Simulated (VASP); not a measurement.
```
NiSi2
1.0
    0.00000     2.71578     2.71578
    2.71578     0.00000     2.71578
    2.71578     2.71578     0.00000
Si Ni
2 1
Cartesian
  1.39290   1.36745   1.30802
  4.08620   4.02694   4.13189
 -0.04754   0.03716  -0.00836
```

Level of theory: PBE GGA, VASP's PBE PAW potentials (set 64) (plane waves; VASP). Settings: EDIFF = 1E-03, 300 eV cut-off, 11×11×11 Γ-centred mesh, Gaussian smearing of 0.050 eV, potentials Si Ni.

**Question.** The ions are relaxed. Which structure does the run end with?

**Answer.** 
```
NiSi2
1.0
    0.00000     2.71578     2.71578
    2.71578     0.00000     2.71578
    2.71578     2.71578     0.00000
Si Ni
2 1
Cartesian
  1.35786   1.35779   1.35771
  4.07415   4.07388   4.07363
  5.43111   2.71567   2.71599
```
Space group Fm-3m (225), at a tolerance of 0.03 Å.

**Question.** How much energy does the relaxation gain?

**Answer.** The energy (σ→0) changes by -24.6 meV/atom, in 6 ionic steps.

The structure comes from a computed database's Si2Ni entry; how it stands against other phases isn't given here. In the starting cell atoms are displaced from their ideal sites. This run relaxes the ions in a fixed cell. The run is one of a series of settings (EDIFF = 1E-03, EDIFFG = -0.03, IBRION = 2, NSW = 50 against the base run), some of them coarse on purpose. The run is not spin-polarised, so no magnetic state was tried.
